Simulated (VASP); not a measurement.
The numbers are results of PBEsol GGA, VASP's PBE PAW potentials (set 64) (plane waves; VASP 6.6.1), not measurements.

VASP input:

**POSCAR**
```
CdS
1
    1.9309483980    -3.3445005363     0.0000000000
    1.9309483980     3.3445005363     0.0000000000
    0.0000000000     0.0000000000     6.2795518306
Cd S
2 2
Direct
  0.6666670000   0.3333330000   0.5002120410
  0.3333330000   0.6666670000   0.0002120410
  0.6666670000   0.3333330000   0.8767879590
  0.3333330000   0.6666670000   0.3767879590
```

**INCAR**
```
SYSTEM = CdS
PREC = Accurate; ENCUT = 500; LREAL = .FALSE.
LASPH = .TRUE.
EDIFF = 1E-6; NELM = 100; ALGO = Normal
LMAXMIX = 4
ISMEAR = 0; SIGMA = 0.05
GGA = PS
IBRION = 2; NSW = 40; ISIF = 3
EDIFFG = -0.02; PSTRESS = 300
LWAVE = .FALSE.; LCHARG = .FALSE.
```

KPOINTS:
```
Automatic
0
Gamma
 7 7 4
0 0 0
```

POTCAR, in this order: Cd S (PBE.64 set). Program: vasp_std.

The run wrote:

**OSZICAR**
```
...
DAV:   1    -0.118281540868E+02    0.74084E-02   -0.67392E-01  1074   0.641E+00    0.827E-01
DAV:   2    -0.118176010643E+02    0.10553E-01   -0.22012E-02  1254   0.165E+00    0.339E-01
DAV:   3    -0.118146824477E+02    0.29186E-02   -0.56282E-03  1158   0.566E-01    0.200E-01
DAV:   4    -0.118141738824E+02    0.50857E-03   -0.10182E-03  1266   0.281E-01    0.624E-02
DAV:   5    -0.118141332090E+02    0.40673E-04   -0.14125E-04  1220   0.139E-01    0.347E-02
DAV:   6    -0.118141334665E+02   -0.25746E-06   -0.22973E-05  1176   0.555E-02    0.143E-02
DAV:   7    -0.118141335382E+02   -0.71702E-07   -0.14947E-06   606   0.136E-02
  26 F= 0.22982882E+01 E0= 0.22982882E+01  d E =-.165429E-01
       N       E                     dE             d eps       ncg     rms          rms(c)
DAV:   1    -0.118174778865E+02   -0.33444E-02   -0.26869E+00  1062   0.128E+01    0.164E+00
DAV:   2    -0.117750273872E+02    0.42450E-01   -0.88455E-02  1266   0.328E+00    0.676E-01
DAV:   3    -0.117633930780E+02    0.11634E-01   -0.22613E-02  1140   0.114E+00    0.397E-01
DAV:   4    -0.117613954536E+02    0.19976E-02   -0.40205E-03  1278   0.561E-01    0.127E-01
DAV:   5    -0.117612333754E+02    0.16208E-03   -0.55704E-04  1214   0.278E-01    0.701E-02
DAV:   6    -0.117612326104E+02    0.76495E-06   -0.92825E-05  1170   0.112E-01    0.276E-02
DAV:   7    -0.117612325717E+02    0.38673E-07   -0.64598E-06  1218   0.269E-02
  27 F= 0.22917514E+01 E0= 0.22917514E+01  d E =-.230797E-01
       N       E                     dE             d eps       ncg     rms          rms(c)
DAV:   1    -0.117554926391E+02    0.57400E-02   -0.30193E-02  1062   0.136E+00    0.175E-01
DAV:   2    -0.117550065985E+02    0.48604E-03   -0.10142E-03  1266   0.360E-01    0.726E-02
DAV:   3    -0.117548771573E+02    0.12944E-03   -0.25111E-04  1140   0.120E-01    0.434E-02
DAV:   4    -0.117548548101E+02    0.22347E-04   -0.45307E-05  1278   0.596E-02    0.131E-02
DAV:   5    -0.117548531712E+02    0.16390E-05   -0.66269E-06  1176   0.303E-02    0.735E-03
DAV:   6    -0.117548533114E+02   -0.14020E-06   -0.10551E-06   594   0.123E-02
  28 F= 0.22916824E+01 E0= 0.22916824E+01  d E =-.231486E-01
       N       E                     dE             d eps       ncg     rms          rms(c)
DAV:   1    -0.117416232824E+02    0.13230E-01   -0.12304E-02  1086   0.115E+00    0.145E-01
DAV:   2    -0.117412939963E+02    0.32929E-03   -0.10641E-03  1212   0.463E-01    0.610E-02
DAV:   3    -0.117412638786E+02    0.30118E-04   -0.97709E-05  1236   0.940E-02    0.501E-02
DAV:   4    -0.117412606025E+02    0.32761E-05   -0.11683E-05  1140   0.338E-02    0.943E-03
DAV:   5    -0.117412601839E+02    0.41859E-06   -0.48835E-06   966   0.328E-02
  29 F= 0.22913877E+01 E0= 0.22913877E+01  d E =-.294784E-03
       N       E                     dE             d eps       ncg     rms          rms(c)
DAV:   1    -0.117214371374E+02    0.19823E-01   -0.28094E-02  1092   0.174E+00    0.219E-01
DAV:   2    -0.117206895483E+02    0.74759E-03   -0.24197E-03  1218   0.698E-01    0.913E-02
DAV:   3    -0.117206203685E+02    0.69180E-04   -0.22270E-04  1236   0.142E-01    0.753E-02
DAV:   4    -0.117206108168E+02    0.95518E-05   -0.26648E-05  1128   0.511E-02    0.143E-02
DAV:   5    -0.117206093181E+02    0.14987E-05   -0.11269E-05  1218   0.497E-02    0.780E-03
DAV:   6    -0.117206098686E+02   -0.55055E-06   -0.13763E-06   546   0.104E-02
  30 F= 0.22910722E+01 E0= 0.22910722E+01  d E =-.610266E-03
       N       E                     dE             d eps       ncg     rms          rms(c)
DAV:   1    -0.116822186197E+02    0.38391E-01   -0.11230E-01  1092   0.347E+00    0.439E-01
DAV:   2    -0.116792208318E+02    0.29978E-02   -0.97676E-03  1218   0.141E+00    0.183E-01
DAV:   3    -0.116789407543E+02    0.28008E-03   -0.89701E-04  1224   0.284E-01    0.151E-01
DAV:   4    -0.116788939626E+02    0.46792E-04   -0.10703E-04  1128   0.103E-01    0.287E-02
DAV:   5    -0.116788856701E+02    0.82925E-05   -0.44884E-05  1284   0.992E-02    0.157E-02
DAV:   6    -0.116788869813E+02   -0.13112E-05   -0.59354E-06  1074   0.206E-02    0.578E-03
DAV:   7    -0.116788870249E+02   -0.43622E-07   -0.12246E-07   534   0.440E-03
  31 F= 0.22909146E+01 E0= 0.22909146E+01  d E =-.767807E-03
       N       E                     dE             d eps       ncg     rms          rms(c)
DAV:   1    -0.116907606299E+02   -0.11874E-01   -0.86222E-03  1080   0.962E-01    0.123E-01
DAV:   2    -0.116905332346E+02    0.22740E-03   -0.74755E-04  1218   0.389E-01    0.513E-02
DAV:   3    -0.116905104658E+02    0.22769E-04   -0.68761E-05  1212   0.790E-02    0.421E-02
DAV:   4    -0.116905036986E+02    0.67672E-05   -0.82323E-06  1134   0.283E-02    0.789E-03
DAV:   5    -0.116905022786E+02    0.14200E-05   -0.34500E-06   924   0.277E-02    0.433E-03
DAV:   6    -0.116905020424E+02    0.23625E-06   -0.42884E-07   528   0.583E-03
  32 F= 0.22908947E+01 E0= 0.22908947E+01  d E =-.787766E-03
       N       E                     dE             d eps       ncg     rms          rms(c)
DAV:   1    -0.116914833622E+02   -0.98108E-03   -0.62976E-03  1056   0.537E-01    0.353E-02
DAV:   2    -0.116914901670E+02   -0.68048E-05   -0.85356E-05  1266   0.668E-02    0.147E-02
DAV:   3    -0.116914897419E+02    0.42511E-06   -0.87479E-07   732   0.796E-03
  33 F= 0.22907955E+01 E0= 0.22907955E+01  d E =-.992124E-04
       N       E                     dE             d eps       ncg     rms          rms(c)
DAV:   1    -0.116933846358E+02   -0.18945E-02   -0.26869E-02  1056   0.111E+00    0.728E-02
DAV:   2    -0.116934128745E+02   -0.28239E-04   -0.35838E-04  1266   0.137E-01    0.306E-02
DAV:   3    -0.116934113173E+02    0.15572E-05   -0.40198E-06  1180   0.165E-02    0.199E-02
DAV:   4    -0.116934104448E+02    0.87245E-06   -0.26872E-06   894   0.111E-02
  34 F= 0.22907105E+01 E0= 0.22907105E+01  d E =-.184202E-03
       N       E                     dE             d eps       ncg     rms          rms(c)
DAV:   1    -0.116975501929E+02   -0.41389E-02   -0.32294E-03  1098   0.488E-01    0.513E-02
DAV:   2    -0.116975059485E+02    0.44244E-04   -0.13628E-04  1306   0.151E-01    0.291E-02
DAV:   3    -0.116974972622E+02    0.86863E-05   -0.16837E-05  1170   0.345E-02    0.202E-02
DAV:   4    -0.116974938218E+02    0.34404E-05   -0.33523E-06  1166   0.174E-02    0.381E-03
DAV:   5    -0.116974934655E+02    0.35623E-06   -0.78799E-07   546   0.118E-02
  35 F= 0.22906606E+01 E0= 0.22906606E+01  d E =-.499006E-04
       N       E                     dE             d eps       ncg     rms          rms(c)
DAV:   1    -0.117083105040E+02   -0.10817E-01   -0.21341E-02  1098   0.125E+00    0.134E-01
DAV:   2    -0.117080163006E+02    0.29420E-03   -0.89431E-04  1300   0.388E-01    0.744E-02
DAV:   3    -0.117079600952E+02    0.56205E-04   -0.11017E-04  1170   0.886E-02    0.515E-02
DAV:   4    -0.117079408179E+02    0.19277E-04   -0.22642E-05  1242   0.450E-02    0.966E-03
DAV:   5    -0.117079393005E+02    0.15174E-05   -0.53352E-06  1128   0.299E-02    0.545E-03
DAV:   6    -0.117079391244E+02    0.17614E-06   -0.67387E-07   552   0.834E-03
  36 F= 0.22906028E+01 E0= 0.22906028E+01  d E =-.107699E-03
       N       E                     dE             d eps       ncg     rms          rms(c)
DAV:   1    -0.117042082779E+02    0.37310E-02   -0.41028E-03  1062   0.525E-01    0.644E-02
DAV:   2    -0.117041408169E+02    0.67461E-04   -0.16877E-04  1272   0.163E-01    0.262E-02
DAV:   3    -0.117041278079E+02    0.13009E-04   -0.28156E-05  1152   0.426E-02    0.176E-02
DAV:   4    -0.117041256760E+02    0.21319E-05   -0.48074E-06  1206   0.204E-02    0.477E-03
DAV:   5    -0.117041256538E+02    0.22144E-07   -0.92224E-07   534   0.127E-02
  37 F= 0.22905520E+01 E0= 0.22905520E+01  d E =-.508150E-04
```

File OUTCAR:
```
------------------------ aborting loop because EDIFF is reached ----------------------------------------
  FORCE on cell =-STRESS in cart. coord.  units (eV):
  Direction    XX          YY          ZZ          XY          YZ          ZX
  --------------------------------------------------------------------------------------
  Total       13.9191923     13.9190367     13.9679829      0.0000000      0.0000000      0.0000000
  in kB      298.3818415    298.3785064    299.4277526      0.0000000      0.0000000      0.0000000
  external PRESSURE =      -1.2706332 kB  Pullay stress =     300.0000000 kB
  volume of cell :       74.74
      direct lattice vectors                 reciprocal lattice vectors
     1.788118053 -3.097094010 -0.000000000     0.279623596 -0.161441661  0.000000000
     1.788118053  3.097094010  0.000000000     0.279623596  0.161441661 -0.000000000
     0.000000000  0.000000000  6.747946866     0.000000000 -0.000000000  0.148193224
  FREE ENERGIE OF THE ION-ELECTRON SYSTEM (eV)
  ---------------------------------------------------
  free  energy   TOTEN  =       -11.7041256538 eV

  energy  without entropy=      -11.7041256538  energy(sigma->0) =      -11.70412565
  enthalpy is  TOTEN    =         2.2905519647 eV   P V=       13.9946776185

 reached required accuracy - stopping structural energy minimisation
```
(Selected blocks of OUTCAR.)

File CONTCAR:
```
CdS
   1.00000000000000
     1.7881180534795824   -3.0970940101196920   -0.0000000000000000
     1.7881180534795824    3.0970940101196920    0.0000000000000000
     0.0000000000000000    0.0000000000000000    6.7479468661422199
  Cd              S
     2     2
Direct
     0.6666669999999968    0.3333330000000032    0.5201272244438016
     0.3333330000000032    0.6666669999999968    0.0201272244438013
     0.6666669999999968    0.3333330000000032    0.8568727755561938
     0.3333330000000032    0.6666669999999968    0.3568727755561941
```

File OUTCAR:
```
 val. band max:        4.3605919718   @ k =   0.0000   0.0000   0.0000

 cond. band min:       5.3324736986   @ k =   0.0000   0.0000   0.0000


 Fermi energy:         4.6109729559

 k-point     1 :       0.0000    0.0000    0.0000
  band No.  band energies     occupation
      1     -10.3803      2.00000
      2      -9.6417      2.00000
      3      -5.3197      2.00000
      4      -4.9333      2.00000
      5      -4.9333      2.00000
      6      -4.7614      2.00000
      7      -4.7614      2.00000
      8      -4.2732      2.00000
      9      -4.2732      2.00000
     10      -4.1582      2.00000
     11      -4.1582      2.00000
     12      -4.0505      2.00000
     13      -2.9774      2.00000
     14       3.2303      2.00000
     15       3.2593      2.00000
     16       3.2593      2.00000
     17       4.3606      2.00000
     18       4.3606      2.00000
     19       5.3325      0.00000
     20       8.4105      0.00000
     21       9.6910      0.00000
     22      11.3216      0.00000

 k-point     2 :       0.1429    0.0000    0.0000
  band No.  band energies     occupation
      1     -10.2329      2.00000
      2      -9.5664      2.00000
      3      -5.2714      2.00000
      4      -4.9061      2.00000
      5      -4.9002      2.00000
      6      -4.7368      2.00000
      7      -4.6889      2.00000
      8      -4.3290      2.00000
      9      -4.2802      2.00000
     10      -4.2569      2.00000
     11      -4.1415      2.00000
     12      -3.8541      2.00000
     13      -2.7313      2.00000
     14       2.1700      2.00000
     15       2.9151      2.00000
     16       2.9720      2.00000
     17       3.3165      2.00000
     18       4.1884      2.00000
     19       6.1412      0.00000
     20       9.1967      0.00000
     21      10.0990      0.00000
     22      10.4828      0.00000

 k-point     3 :       0.2857    0.0000    0.0000
  band No.  band energies     occupation
      1      -9.8790      2.00000
...
```

Energy and stress use the plane-wave basis of the starting cell.

The compound is CdS in the wurtzite structure. This run relaxes it under an external pressure of 30 GPa. Real CdS turns to rock salt at far lower pressure, so the compressed wurtzite cell is hypothetical. Symmetry was kept, so distortions that lower it aren't found.
